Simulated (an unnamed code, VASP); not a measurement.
# Cross-check of Ga14Ge17O55 (amorphous 29Ga2O3-71GeO2 (mol %)) between VASP and the unnamed code, part 2 of 2

One calculation is typed for both programs; each brings its own data sets. How far apart do they land? The cell is taken from a series of runs on this material, whose earlier steps may have relaxed, scaled, displaced or heated it; both programs get it as it stands.

VASP 6.6.1 and the unnamed code.

So far. Step 2 (VASP: single point, r2SCAN): The run ends at a pressure of -3.35 GPa, with forces up to 0.26 eV/Å.

**3. The unnamed code: single point, r2SCAN**

Level of this step: the unnamed code beside VASP: Kohn-Sham DFT, plane waves, r2SCAN (unnamed code).

The unnamed code runs on its PAW soft_1 files.

The same cell, functional, mesh and smearing now go to the unnamed code, which takes its cutoff from its data sets.

File input.yaml:

```yaml
crystal:
  lattice:
    - [10.35908, 0.0, 0.0]
    - [0.0, 10.35908, 0.0]
    - [0.0, 0.0, 10.35908]
  atoms:
    - { symbol: Ga, position: [0.2297, 0.45816, 0.79551] }
    - { symbol: Ga, position: [0.56243, 0.9895, 0.89951] }
    - { symbol: Ga, position: [0.28188, 0.56933, 0.45953] }
    - { symbol: Ga, position: [0.18029, 0.48313, 0.13416] }
    - { symbol: Ga, position: [0.88155, 0.3962, 0.21111] }
    - { symbol: Ga, position: [0.63448, 0.76001, 0.10028] }
    - { symbol: Ga, position: [0.9855, 0.5569, 0.43845] }
    - { symbol: Ga, position: [0.41944, 0.71594, 0.9043] }
    - { symbol: Ga, position: [0.96652, 0.34406, 0.61704] }
    - { symbol: Ga, position: [0.63635, 0.48572, 0.88514] }
    - { symbol: Ga, position: [0.5865, 0.65009, 0.41905] }
    - { symbol: Ga, position: [0.43785, 0.55282, 0.15417] }
    - { symbol: Ga, position: [0.7798, 0.62162, 0.66954] }
    - { symbol: Ga, position: [0.45609, 0.22211, 0.75084] }
    - { symbol: Ge, position: [0.78675, 0.86579, 0.44626] }
    - { symbol: Ge, position: [0.14535, 0.0468, 0.97304] }
    - { symbol: Ge, position: [0.64395, 0.22881, 0.11192] }
    - { symbol: Ge, position: [0.40059, 0.16923, 0.45057] }
    - { symbol: Ge, position: [0.36384, 0.2519, 0.01104] }
    - { symbol: Ge, position: [0.91965, 0.66616, 0.11794] }
    - { symbol: Ge, position: [0.86363, 0.15684, 0.9702] }
    - { symbol: Ge, position: [0.2095, 0.7885, 0.14147] }
    - { symbol: Ge, position: [0.11742, 0.26079, 0.34492] }
    - { symbol: Ge, position: [0.55904, 0.99514, 0.26578] }
    - { symbol: Ge, position: [0.8459, 0.84805, 0.86271] }
    - { symbol: Ge, position: [0.08914, 0.94569, 0.3902] }
    - { symbol: Ge, position: [0.68406, 0.33833, 0.48141] }
    - { symbol: Ge, position: [0.7598, 0.0945, 0.67289] }
    - { symbol: Ge, position: [0.17389, 0.08583, 0.65161] }
    - { symbol: Ge, position: [0.96023, 0.45116, 0.89331] }
    - { symbol: Ge, position: [0.47289, 0.52832, 0.65415] }
    - { symbol: O, position: [0.90862, 0.56251, 0.28081] }
    - { symbol: O, position: [0.79344, 0.76048, 0.17276] }
    - { symbol: O, position: [0.16518, 0.95706, 0.5408] }
    - { symbol: O, position: [0.05531, 0.44791, 0.73731] }
    - { symbol: O, position: [0.4219, 0.02783, 0.36341] }
    - { symbol: O, position: [0.79787, 0.00726, 0.53579] }
    - { symbol: O, position: [0.94641, 0.75333, 0.96207] }
    - { symbol: O, position: [0.52863, 0.90596, 0.12466] }
    - { symbol: O, position: [0.92641, 0.28128, 0.87278] }
    - { symbol: O, position: [0.69326, 0.11869, 0.97938] }
    - { symbol: O, position: [0.54083, 0.38319, 0.74977] }
    - { symbol: O, position: [0.98238, 0.04762, 0.02172] }
    - { symbol: O, position: [0.55023, 0.23079, 0.49507] }
    - { symbol: O, position: [0.85562, 0.03087, 0.80747] }
    - { symbol: O, position: [0.2839, 0.26495, 0.37451] }
    - { symbol: O, position: [0.44249, 0.87293, 0.84728] }
    - { symbol: O, position: [0.12677, 0.64299, 0.48205] }
    - { symbol: O, position: [0.30752, 0.3046, 0.84214] }
    - { symbol: O, position: [0.55544, 0.62522, 0.99516] }
    - { symbol: O, position: [0.33725, 0.69486, 0.07687] }
    - { symbol: O, position: [0.17506, 0.03275, 0.80826] }
    - { symbol: O, position: [0.19506, 0.89274, 0.01427] }
    - { symbol: O, position: [0.03967, 0.37126, 0.44948] }
    - { symbol: O, position: [0.8698, 0.50115, 0.56576] }
    - { symbol: O, position: [0.69319, 0.85768, 0.93574] }
    - { symbol: O, position: [0.56511, 0.63583, 0.24527] }
    - { symbol: O, position: [0.60648, 0.61344, 0.73368] }
    - { symbol: O, position: [0.12294, 0.48266, 0.95672] }
    - { symbol: O, position: [0.29634, 0.53603, 0.28043] }
    - { symbol: O, position: [0.34312, 0.42147, 0.06933] }
    - { symbol: O, position: [0.22001, 0.17037, 0.05852] }
    - { symbol: O, position: [0.0933, 0.6615, 0.15085] }
    - { symbol: O, position: [0.3225, 0.45056, 0.59908] }
    - { symbol: O, position: [0.89294, 0.50401, 0.05425] }
    - { symbol: O, position: [0.8289, 0.25252, 0.11564] }
    - { symbol: O, position: [0.05685, 0.10399, 0.3313] }
    - { symbol: O, position: [0.47265, 0.21178, 0.142] }
    - { symbol: O, position: [0.85175, 0.7796, 0.71091] }
    - { symbol: O, position: [0.7562, 0.34973, 0.33394] }
    - { symbol: O, position: [0.59798, 0.48315, 0.51002] }
    - { symbol: O, position: [0.60071, 0.08553, 0.72846] }
    - { symbol: O, position: [0.63924, 0.87671, 0.36161] }
    - { symbol: O, position: [0.62166, 0.38148, 0.0303] }
    - { symbol: O, position: [0.04689, 0.18484, 0.61937] }
    - { symbol: O, position: [0.81038, 0.51524, 0.82485] }
    - { symbol: O, position: [0.07187, 0.35222, 0.2051] }
    - { symbol: O, position: [0.6699, 0.11845, 0.24826] }
    - { symbol: O, position: [0.43531, 0.65612, 0.51856] }
    - { symbol: O, position: [0.33992, 0.14623, 0.61599] }
    - { symbol: O, position: [0.73819, 0.7095, 0.49898] }
    - { symbol: O, position: [0.94478, 0.85475, 0.38203] }
    - { symbol: O, position: [0.20329, 0.86821, 0.28951] }
    - { symbol: O, position: [0.78836, 0.26044, 0.609] }
    - { symbol: O, position: [0.44838, 0.13451, 0.90794] }
    - { symbol: O, position: [0.35723, 0.58893, 0.79491] }
kpoints:
  mp_grid: { grid: [1, 1, 1] }
hamiltonian:
  xc: r2scan
  pseudopotentials: { kind: paw, paw: { folder: soft_1 } }
scf:
  occupations: { method: fermi_dirac, width: 0.05 }
output:
  forces: true
  stress: true
  populations: true
  dos:
    method: { smearing: { sigma: 0.1 } }
    de: 0.1
    projected: { site_lists: { Ga: [Ga], Ge: [Ge], O: [O] } }
  eigenvalues: true
```

Started as:

```sh
$ dft run input.yaml --threads 4 --pin off --max-ram 8192MiB --backend cpu --events-out ev --progress --plain --runs-dir out
```

Numbers of over 12 decimals in the logs are rounded to 6 here.

The program printed:

```text
Engine: dft, x86_64-unknown-linux-gnu
Pseudopotentials: kind: paw
Pseudopotential: Ga, paw, valence charge 13, recommended cutoff 500 eV (meta_gga), soft_1/Ga.paw
Pseudopotential: Ge, paw, valence charge 14, recommended cutoff 500 eV (meta_gga), soft_1/Ge.paw
Pseudopotential: O, paw, valence charge 6, recommended cutoff 500 eV (meta_gga), soft_1/O.paw
Functional definition: r2SCAN
  parameter k0 = 0.174
  parameter k1 = 0.065
  parameter a1 = 4.9479
  exchange = r2scan_x(k0 = k0, k1 = k1, a1 = a1)
  correlation = r2scan_c
Crystal: 86 atoms, lattice volume = 1111.638 Å³
Basis set: ecut = 500 eV, 28257 PW (Γ), exchange–correlation on 320×320×320 points (64 copies of the dense FFT grid, shifted against one another)
Bands: 461, of which v1, the nominal top of the filled ones, is band 375 counted from 1 (374 counted from 0)
Symmetry: 1 space group operations
Space group: P1 (ITA 1), of the structure as read, at distance tolerance 1.0e-4 Å
k-points: 1
Non-local potential: Ga, projectors of the file, l = 0: 2, l = 1: 2, l = 2: 3, l = 3: 1
Non-local potential: Ge, projectors of the file, l = 0: 2, l = 1: 2, l = 2: 3, l = 3: 1
Non-local potential: O, projectors of the file, l = 0: 2, l = 1: 2, l = 2: 1
PAW form: soft (Blöchl's): semilocal exchange-correlation on the pseudo side does not see the compensation charge
PAW frozen core: Ga, regenerated for the run's functional (the file was generated under x = pbe(κ = 0.804, μ = 0.219515), c = pbe(β = 0.066725))
PAW frozen core: Ge, regenerated for the run's functional (the file was generated under x = pbe(κ = 0.804, μ = 0.219515), c = pbe(β = 0.066725))
PAW frozen core: O, regenerated for the run's functional (the file was generated under x = pbe(κ = 0.804, μ = 0.219515), c = pbe(β = 0.066725))
PAW one-centre angular grid: Ga, 590 points (default); XC on 160 Gauss nodes
PAW one-centre angular grid: Ge, 590 points (default); XC on 160 Gauss nodes
PAW one-centre angular grid: O, 302 points (default); XC on 160 Gauss nodes
Initial density: superposition of atomic densities (chi_scale 0.1, normalization cell, long waves kept (reshape's long-wave potential 0.72 eV rms))
Initial wavefunctions: pseudopotential atomic-orbital guess
Functional: x = r2scan, c = r2scan; τ floored in thin density (d = 2e-4 eV/Å³)
SCF iter   1: F=—  HF=-157515.029985 eV  |F-HF|=—  |Δ(HF+E_count)|=         —  Δρ=1.13e-1  dr2=9.03e1  dr2_τ=7.41e0  ethr=3.10e-3  ⟨swp⟩=5.0  Hψ=1790  notcnv=0  defer=45
preconditioner: auto → Resta (q_TF=auto, 2.555 Å⁻¹)  ε∞=3.0  [insulator: Δε(μ)=2.424 eV  Ē_g=21.459 eV  σ=0.050 eV  W_gap=1.00  n_scr=304 (ndim 8)  ℏωp=30.5 eV  f_vac=0.103  D(μ)=0.00/eV (n_scr^D=0)  ε∞_Penn≈3.0]
SCF iter   2: F=—  HF=-157494.790219 eV  |F-HF|=—  |Δ(HF+E_count)|=    2.02e1  Δρ=5.10e-2  dr2=1.60e1  dr2_τ=9.99e-1  ethr=3.10e-3  ⟨swp⟩=2.0  Hψ=829  notcnv=0  defer=78
SCF iter   3: F=—  HF=-157492.666492 eV  |F-HF|=—  |Δ(HF+E_count)|=    2.12e0  Δρ=1.55e-2  dr2=2.39e0  dr2_τ=1.68e-1  ethr=2.13e-3  ⟨swp⟩=5.0  Hψ=1167  notcnv=0  defer=76
SCF iter   4: F=—  HF=-157492.355292 eV  |F-HF|=—  |Δ(HF+E_count)|=   3.11e-1  Δρ=4.48e-3  dr2=1.63e-1  dr2_τ=1.24e-2  ethr=3.19e-4  ⟨swp⟩=4.0  Hψ=684  notcnv=0  defer=76
SCF iter   5: F=—  HF=-157492.428601 eV  |F-HF|=—  |Δ(HF+E_count)|=   7.33e-2  Δρ=2.49e-3  dr2=5.22e-2  dr2_τ=5.32e-3  ethr=2.17e-5  ⟨swp⟩=2.0  Hψ=914  notcnv=0  defer=76
SCF iter   6: F=—  HF=-157492.434414 eV  |F-HF|=—  |Δ(HF+E_count)|=   5.81e-3  Δρ=6.66e-4  dr2=4.53e-3  dr2_τ=4.15e-4  ethr=6.96e-6  ⟨swp⟩=2.0  Hψ=683  notcnv=0  defer=76
SCF iter   7: F=—  HF=-157492.434637 eV  |F-HF|=—  |Δ(HF+E_count)|=   2.24e-4  Δρ=2.22e-4  dr2=6.24e-4  dr2_τ=3.92e-5  ethr=6.04e-7  ⟨swp⟩=2.0  Hψ=760  notcnv=0  defer=76
SCF iter   8: F=—  HF=-157492.435359 eV  |F-HF|=—  |Δ(HF+E_count)|=   7.21e-4  Δρ=8.78e-5  dr2=1.17e-4  dr2_τ=5.09e-6  ethr=8.32e-8  ⟨swp⟩=2.0  Hψ=760  notcnv=0  defer=76
SCF iter   9: F=—  HF=-157492.435526 eV  |F-HF|=—  |Δ(HF+E_count)|=   1.68e-4  Δρ=7.54e-5  dr2=5.26e-5  dr2_τ=5.03e-6  ethr=1.56e-8  ⟨swp⟩=2.0  Hψ=712  notcnv=0  defer=76
SCF iter  10: F=—  HF=-157492.433849 eV  |F-HF|=—  |Δ(HF+E_count)|=   1.68e-3  Δρ=1.45e-5  dr2=3.16e-6  dr2_τ=1.78e-7  ethr=7.02e-9  ⟨swp⟩=2.0  Hψ=760  notcnv=0  defer=76
SCF iter  11: F=—  HF=-157492.433856 eV  |F-HF|=—  |Δ(HF+E_count)|=   7.25e-6  Δρ=9.76e-6  dr2=1.09e-6  dr2_τ=6.31e-8  ethr=4.22e-10  ⟨swp⟩=2.0  Hψ=737  notcnv=0  defer=76
SCF iter  12: F=—  HF=-157492.433858 eV  |F-HF|=—  |Δ(HF+E_count)|=   1.60e-6  Δρ=4.44e-6  dr2=2.17e-7  dr2_τ=1.88e-8  ethr=1.45e-10  ⟨swp⟩=2.0  Hψ=737  notcnv=0  defer=76
SCF iter  13: F=-157492.433858 eV  HF=-157492.433858 eV  |F-HF|=3.11e-8  |Δ(HF+E_count)|=   1.56e-7  Δρ=1.74e-6  dr2=3.35e-8  dr2_τ=2.69e-9  ethr=1.33e-11  ⟨swp⟩=12.0  Hψ=2310  notcnv=0
SCF 1 converged in 13 iterations: F = -157492.433858 eV  dr2 = 3.35e-8
[...]
atom  50  O      0.00149657     0.00275621     0.02155505
  atom  51  O     -0.07231568     0.04911752     0.06810667
  atom  52  O     -0.01774295     0.04056532    -0.11647963
  atom  53  O     -0.01748854    -0.00045836     0.05174531
  atom  54  O     -0.01032245    -0.09432460    -0.01321795
  atom  55  O     -0.02049213    -0.08151619    -0.01454826
  atom  56  O      0.15226734     0.03241626    -0.07752156
  atom  57  O     -0.01784796    -0.02447044     0.03372272
  atom  58  O      0.01741747    -0.03806498    -0.01928423
  atom  59  O     -0.08403469    -0.01940325     0.00474722
  atom  60  O     -0.01433390    -0.00635743    -0.02172986
  atom  61  O     -0.01349689     0.02608583     0.03257979
  atom  62  O     -0.01031020    -0.01814219    -0.04002407
  atom  63  O     -0.03955345     0.02584954    -0.01648311
  atom  64  O      0.04613489     0.01204387    -0.01057046
  atom  65  O      0.02806884     0.01637716    -0.01713687
  atom  66  O     -0.02809111     0.02794736     0.03704587
  atom  67  O      0.04450023     0.02702412     0.03645302
  atom  68  O      0.04340584     0.01123202    -0.00274956
  atom  69  O      0.02173444     0.11841070     0.11229519
  atom  70  O     -0.11060294    -0.04132114     0.22380687
  atom  71  O      0.12365135    -0.20689666    -0.00397059
  atom  72  O      0.27653810     0.07007409    -0.09537619
  atom  73  O      0.13541907    -0.03109101     0.08330497
[...]
atom  79  O      0.08905607    -0.05919393    -0.02760874
  atom  80  O     -0.00939694     0.00731033    -0.10021652
  atom  81  O      0.06315969     0.08145282    -0.00678583
  atom  82  O     -0.05199605     0.05823296     0.06115056
  atom  83  O     -0.10186529     0.02827972     0.02461534
  atom  84  O     -0.04608724    -0.16115838     0.02950420
  atom  85  O      0.03133793     0.00375118    -0.07355879
  atom  86  O      0.02747271    -0.02680363     0.00326486
  max |Σ_I F_I| component: 9.97e-5 eV/Å
--- Stress (GPa, compression-positive) ---
       -4.216344      -0.148660       0.634908
       -0.148663      -4.324742       0.723810
        0.634897       0.723812      -3.997030
  P = ⅓ Tr σ = -4.1794 GPa (-41.794 kbar)
--- Band table (eV) ---
  k-point 0: bands = [... 371 lower, 4.8924, 4.9551, 4.9974, 5.3301, 7.3106, 8.8986, 9.2555, 9.4495, ... 82 higher]
--- Löwdin populations: 86 sites ---
  site symbol       q [e]
     0     Ga     11.8332
     1     Ga     11.8536
     2     Ga     11.8499
     3     Ga     11.8534
     4     Ga     11.8420
     5     Ga     11.8546
     6     Ga     11.8542
     7     Ga     11.8353
     8     Ga     11.8372
     9     Ga     11.8635
    10     Ga     11.8112
    11     Ga     11.8429
    12     Ga     11.8479
    13     Ga     11.8438
    14     Ge     12.3898
    15     Ge     12.3956
    16     Ge     12.4803
    17     Ge     12.4022
    18     Ge     12.4565
    19     Ge     12.4604
    20     Ge     12.4556
    21     Ge     12.3965
    22     Ge     12.4217
    23     Ge     12.4428
[...]
78      O      6.7055
    79      O      6.6758
    80      O      6.6907
    81      O      6.6922
    82      O      6.6937
    83      O      6.6643
    84      O      6.7187
    85      O      6.7177
  spilling = 0.004865 (of n_electrons = 750.000000)
```

The job ended after 66 s (4 threads of AMD EPYC 7R43 (Zen 3), shared host; peak memory 3.5 GiB).

Reading the cycles: dr2 is the Hartree energy of the density residual (eV), the measure of convergence; HF is the Harris–Foulkes estimate of the energy, which meets the free energy F at convergence.

**4. Side by side**

Known differences besides the potentials themselves: VASP keeps PBE cores, the unnamed code makes them for the functional; the cutoff is 500 eV in the unnamed code and 660 eV in VASP (PREC = Accurate, projectors in real space). Total energies have different zeros and are not compared.

Compared:

| quantity | unnamed code | VASP | difference |
| --- | --- | --- | --- |
| pressure (GPa) | -4.18 | -3.35 | -0.83 |
| gap on the k mesh (eV) | 1.980 | 1.920 | +0.061 |

Forces on 10 of the 86 atoms, those with the largest forces and the largest differences (eV/Å; atoms numbered as in POSCAR):

| atom | unnamed code x, y, z | VASP x, y, z |
| --- | --- | --- |
| Ge25 | -0.200, -0.244, 0.011 | -0.127, -0.144, 0.027 |
| Ge28 | -0.184, -0.206, -0.154 | -0.126, -0.154, -0.168 |
| O32 | -0.011, -0.025, -0.012 | -0.056, 0.087, -0.115 |
| O38 | -0.049, 0.156, -0.125 | 0.016, 0.107, -0.088 |
| O45 | -0.069, 0.111, -0.169 | -0.030, 0.108, -0.094 |
| O47 | 0.055, 0.035, 0.036 | -0.022, 0.124, -0.087 |
| O48 | -0.042, -0.047, -0.023 | -0.038, 0.128, 0.048 |
| O70 | -0.111, -0.041, 0.224 | -0.100, -0.044, 0.147 |
| O71 | 0.124, -0.207, -0.004 | 0.071, -0.168, 0.037 |
| O72 | 0.277, 0.070, -0.095 | 0.183, 0.071, -0.080 |

The forces differ by 46 meV/Å r.m.s., which is 75.7 % of the r.m.s. force of 0.061 eV/Å (both taken over all components). A gap on the mesh is an upper bound, since the band edges may lie between its points.

**5. What came out**

* r.m.s. force difference (single point, r2SCAN): 46 meV/Å
* difference in pressure (single point, r2SCAN): -0.83 GPa
* difference in gap on the k mesh (single point, r2SCAN): 0.061 eV

In words: The r.m.s. force difference is 46 meV/Å (single point, r2SCAN), beyond the 12 meV/Å picked in this series as the mark of a large difference. What causes the difference of the single point, r2SCAN pair stays open here. Such differences can come from data sets, numerical settings and the points named under the comparisons, not from the functional's error against experiment.

[Lines on the potential files, build, host, timing and source positions are cut from VASP's logs without a mark.]

[Logs are printed without paths, hosts, clocks, repeated set-up lines and the standing remarks that a program may print on its own settings, such as how far it seeks lower states.]

[Hosts, paths, dates, database ids (printed as entryN), source tags and the programs' standing remarks are cut or masked in the printed files.]

[VASP runs that did not converge can be left out without a line of their own.]
